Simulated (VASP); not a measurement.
OSZICAR of a VASP run on B31N31Si:

**OSZICAR**
```
...
RMM:   2    -0.535969942055E+03   -0.17705E-01   -0.31075E-01   640   0.152E+00    0.497E-01
RMM:   3    -0.535969394666E+03    0.54739E-03   -0.38326E-02   640   0.527E-01    0.306E-01
RMM:   4    -0.535968738051E+03    0.65661E-03   -0.81801E-03   641   0.214E-01    0.166E-01
RMM:   5    -0.535968959950E+03   -0.22190E-03   -0.17721E-03   649   0.979E-02    0.728E-02
RMM:   6    -0.535968973032E+03   -0.13081E-04   -0.33882E-04   657   0.374E-02    0.389E-02
RMM:   7    -0.535968977909E+03   -0.48773E-05   -0.95391E-05   599   0.208E-02
   6 F= -.53596898E+03 E0= -.53596898E+03  d E =-.220191E+01  mag=     2.0000
       N       E                     dE             d eps       ncg     rms          rms(c)
DAV:   1    -0.537496727958E+03   -0.15278E+01   -0.15984E+02   640   0.347E+01    0.462E+00
RMM:   2    -0.537728414606E+03   -0.23169E+00   -0.33201E+00   640   0.507E+00    0.164E+00
RMM:   3    -0.537739710164E+03   -0.11296E-01   -0.41690E-01   642   0.175E+00    0.107E+00
RMM:   4    -0.537739635249E+03    0.74915E-04   -0.79835E-02   644   0.701E-01    0.747E-01
RMM:   5    -0.537741800614E+03   -0.21654E-02   -0.22800E-02   648   0.339E-01    0.259E-01
RMM:   6    -0.537742201903E+03   -0.40129E-03   -0.36753E-03   656   0.138E-01    0.125E-01
RMM:   7    -0.537742239380E+03   -0.37476E-04   -0.99392E-04   642   0.735E-02    0.474E-02
RMM:   8    -0.537742291505E+03   -0.52126E-04   -0.25290E-04   642   0.361E-02    0.214E-02
RMM:   9    -0.537742291010E+03    0.49553E-06   -0.45109E-05   454   0.139E-02
   7 F= -.53774229E+03 E0= -.53774229E+03  d E =-.177331E+01  mag=     2.0000
       N       E                     dE             d eps       ncg     rms          rms(c)
DAV:   1    -0.537742538230E+03   -0.24673E-03   -0.24769E-02   720   0.428E-01    0.457E-02
RMM:   2    -0.537742575903E+03   -0.37673E-04   -0.51366E-04   640   0.610E-02    0.213E-02
RMM:   3    -0.537742578947E+03   -0.30443E-05   -0.75364E-05   559   0.224E-02    0.126E-02
RMM:   4    -0.537742579174E+03   -0.22642E-06   -0.12332E-05   400   0.892E-03
   8 F= -.53774258E+03 E0= -.53774258E+03  d E =-.177360E+01  mag=     2.0000
       N       E                     dE             d eps       ncg     rms          rms(c)
DAV:   1    -0.538131920889E+03   -0.38934E+00   -0.99351E+01   656   0.279E+01    0.282E+00
RMM:   2    -0.538260310728E+03   -0.12839E+00   -0.20138E+00   640   0.397E+00    0.125E+00
RMM:   3    -0.538261079054E+03   -0.76833E-03   -0.25175E-01   643   0.137E+00    0.768E-01
RMM:   4    -0.538259104489E+03    0.19746E-02   -0.50923E-02   641   0.583E-01    0.487E-01
RMM:   5    -0.538260820412E+03   -0.17159E-02   -0.96306E-03   644   0.272E-01    0.184E-01
RMM:   6    -0.538260837442E+03   -0.17030E-04   -0.21492E-03   653   0.105E-01    0.872E-02
RMM:   7    -0.538260920324E+03   -0.82882E-04   -0.67860E-04   641   0.629E-02    0.278E-02
RMM:   8    -0.538260934773E+03   -0.14450E-04   -0.11292E-04   547   0.265E-02    0.158E-02
RMM:   9    -0.538260935224E+03   -0.45108E-06   -0.45344E-05   476   0.136E-02
   9 F= -.53826094E+03 E0= -.53826094E+03  d E =-.518356E+00  mag=     2.0000
       N       E                     dE             d eps       ncg     rms          rms(c)
DAV:   1    -0.538286530505E+03   -0.25596E-01   -0.35662E+00   704   0.529E+00    0.493E-01
RMM:   2    -0.538291115394E+03   -0.45849E-02   -0.71760E-02   640   0.743E-01    0.243E-01
RMM:   3    -0.538291142198E+03   -0.26804E-04   -0.90411E-03   642   0.259E-01    0.149E-01
RMM:   4    -0.538291082914E+03    0.59283E-04   -0.19020E-03   641   0.111E-01    0.930E-02
RMM:   5    -0.538291143548E+03   -0.60634E-04   -0.35012E-04   646   0.511E-02    0.360E-02
RMM:   6    -0.538291142709E+03    0.83966E-06   -0.77425E-05   531   0.203E-02
  10 F= -.53829114E+03 E0= -.53829114E+03  d E =-.548564E+00  mag=     2.0000
       N       E                     dE             d eps       ncg     rms          rms(c)
DAV:   1    -0.538403121395E+03   -0.11198E+00   -0.40258E+01   640   0.178E+01    0.137E+00
RMM:   2    -0.538444571134E+03   -0.41450E-01   -0.65401E-01   640   0.224E+00    0.664E-01
RMM:   3    -0.538444621947E+03   -0.50813E-04   -0.87488E-02   641   0.795E-01    0.411E-01
RMM:   4    -0.538444157010E+03    0.46494E-03   -0.19170E-02   643   0.335E-01    0.265E-01
RMM:   5    -0.538444797030E+03   -0.64002E-03   -0.39896E-03   652   0.156E-01    0.103E-01
RMM:   6    -0.538444832202E+03   -0.35172E-04   -0.68027E-04   657   0.581E-02    0.490E-02
RMM:   7    -0.538444845992E+03   -0.13790E-04   -0.18927E-04   640   0.327E-02    0.144E-02
RMM:   8    -0.538444852394E+03   -0.64020E-05   -0.41787E-05   452   0.147E-02
  11 F= -.53844485E+03 E0= -.53844485E+03  d E =-.153710E+00  mag=     2.0000
       N       E                     dE             d eps       ncg     rms          rms(c)
DAV:   1    -0.538449412050E+03   -0.45661E-02   -0.99033E-01   736   0.280E+00    0.202E-01
RMM:   2    -0.538450407759E+03   -0.99571E-03   -0.15922E-02   640   0.348E-01    0.104E-01
RMM:   3    -0.538450394000E+03    0.13759E-04   -0.21371E-03   641   0.124E-01    0.606E-02
RMM:   4    -0.538450387225E+03    0.67751E-05   -0.48924E-04   643   0.528E-02    0.384E-02
RMM:   5    -0.538450401996E+03   -0.14771E-04   -0.93132E-05   549   0.237E-02    0.150E-02
RMM:   6    -0.538450402306E+03   -0.30946E-06   -0.14645E-05   407   0.858E-03
  12 F= -.53845040E+03 E0= -.53845040E+03  d E =-.159260E+00  mag=     2.0000
       N       E                     dE             d eps       ncg     rms          rms(c)
DAV:   1    -0.538467416508E+03   -0.17015E-01   -0.94219E+00   672   0.870E+00    0.681E-01
RMM:   2    -0.538476516782E+03   -0.91003E-02   -0.16679E-01   640   0.113E+00    0.337E-01
RMM:   3    -0.538476495762E+03    0.21021E-04   -0.24860E-02   643   0.406E-01    0.205E-01
RMM:   4    -0.538476410924E+03    0.84838E-04   -0.48423E-03   644   0.164E-01    0.121E-01
RMM:   5    -0.538476530577E+03   -0.11965E-03   -0.85426E-04   648   0.757E-02    0.527E-02
RMM:   6    -0.538476539427E+03   -0.88501E-05   -0.19085E-04   630   0.302E-02    0.201E-02
RMM:   7    -0.538476544409E+03   -0.49816E-05   -0.40931E-05   456   0.148E-02
  13 F= -.53847654E+03 E0= -.53847654E+03  d E =-.261421E-01  mag=     2.0000
       N       E                     dE             d eps       ncg     rms          rms(c)
DAV:   1    -0.538481483326E+03   -0.49439E-02   -0.83665E-01   704   0.259E+00    0.199E-01
RMM:   2    -0.538482264115E+03   -0.78079E-03   -0.14611E-02   640   0.333E-01    0.997E-02
RMM:   3    -0.538482255826E+03    0.82887E-05   -0.21874E-03   643   0.120E-01    0.600E-02
RMM:   4    -0.538482247807E+03    0.80190E-05   -0.42747E-04   644   0.486E-02    0.344E-02
RMM:   5    -0.538482257510E+03   -0.97026E-05   -0.74788E-05   531   0.221E-02
  14 F= -.53848226E+03 E0= -.53848226E+03  d E =-.318552E-01  mag=     2.0000
       N       E                     dE             d eps       ncg     rms          rms(c)
DAV:   1    -0.538488523487E+03   -0.62757E-02   -0.15273E+00   672   0.352E+00    0.270E-01
RMM:   2    -0.538490182895E+03   -0.16594E-02   -0.26377E-02   640   0.453E-01    0.136E-01
RMM:   3    -0.538490192110E+03   -0.92153E-05   -0.36443E-03   644   0.159E-01    0.782E-02
RMM:   4    -0.538490187933E+03    0.41770E-05   -0.78998E-04   646   0.636E-02    0.318E-02
RMM:   5    -0.538490199821E+03   -0.11888E-04   -0.11942E-04   584   0.261E-02    0.177E-02
RMM:   6    -0.538490200927E+03   -0.11056E-05   -0.25508E-05   439   0.106E-02
  15 F= -.53849020E+03 E0= -.53849020E+03  d E =-.794342E-02  mag=     2.0000
       N       E                     dE             d eps       ncg     rms          rms(c)
DAV:   1    -0.538490263459E+03   -0.63638E-04   -0.12495E-02   752   0.319E-01    0.244E-02
RMM:   2    -0.538490276454E+03   -0.12996E-04   -0.21451E-04   640   0.407E-02    0.123E-02
RMM:   3    -0.538490276438E+03    0.16811E-07   -0.29074E-05   452   0.143E-02    0.740E-03
RMM:   4    -0.538490276221E+03    0.21660E-06   -0.53134E-06   380   0.556E-03
  16 F= -.53849028E+03 E0= -.53849028E+03  d E =-.801871E-02  mag=     2.0000
       N       E                     dE             d eps       ncg     rms          rms(c)
DAV:   1    -0.538491797416E+03   -0.15210E-02   -0.35151E-01   688   0.168E+00    0.113E-01
RMM:   2    -0.538492099512E+03   -0.30210E-03   -0.53576E-03   640   0.202E-01    0.594E-02
RMM:   3    -0.538492101639E+03   -0.21262E-05   -0.79848E-04   642   0.737E-02    0.308E-02
RMM:   4    -0.538492107243E+03   -0.56040E-05   -0.15753E-04   646   0.283E-02    0.147E-02
RMM:   5    -0.538492109124E+03   -0.18810E-05   -0.20346E-05   422   0.115E-02
  17 F= -.53849211E+03 E0= -.53849211E+03  d E =-.183290E-02  mag=     2.0000
       N       E                     dE             d eps       ncg     rms          rms(c)
DAV:   1    -0.538492110860E+03   -0.36177E-05   -0.17713E-04   696   0.370E-02    0.438E-03
RMM:   2    -0.538492111140E+03   -0.27984E-06   -0.43475E-06   370   0.567E-03    0.260E-03
RMM:   3    -0.538492111170E+03   -0.29875E-07   -0.41957E-07   221   0.205E-03    0.158E-03
RMM:   4    -0.538492111162E+03    0.75543E-08   -0.51052E-08   126   0.150E-03
  18 F= -.53849211E+03 E0= -.53849211E+03  d E =-.183494E-02  mag=     2.0000
       N       E                     dE             d eps       ncg     rms          rms(c)
DAV:   1    -0.538492495547E+03   -0.38438E-03   -0.72967E-02   672   0.761E-01    0.582E-02
RMM:   2    -0.538492577055E+03   -0.81508E-04   -0.12686E-03   640   0.981E-02    0.300E-02
RMM:   3    -0.538492580586E+03   -0.35312E-05   -0.18137E-04   644   0.345E-02    0.181E-02
RMM:   4    -0.538492580182E+03    0.40447E-06   -0.39102E-05   455   0.138E-02
  19 F= -.53849258E+03 E0= -.53849258E+03  d E =-.469019E-03  mag=     2.0000
```

Q: Which electronic solver shows in the log?

A: Both blocked Davidson (DAV) and RMM-DIIS (RMM): the ionic steps shown in full each open with a Davidson step and go on with RMM-DIIS. The INCAR had ALGO = Fast.

Q: How was spin treated?

A: Collinear spin (ISPIN = 2): the summary line carries one mag value, 2.00 μB in the cell.

Q: Can the final energy be trusted as converged?

A: The run converged. It stopped with EDIFF = 1E-5, NELM = 100, NSW = 70 and EDIFFG = -0.03 after 19 ionic steps (PBE GGA, plane waves, VASP's PBE PAW potentials (set 64)).  The supercell is sampled at Γ alone, which is coarse: total energies, pressure and levels can be off, energies of defects by several tenths of an eV.

The cell is a supercell with a defect, built from BN (zinc blende): Si_N-vac_B. The total moment is imposed (NUPDOWN), so this need not be the lowest spin state.
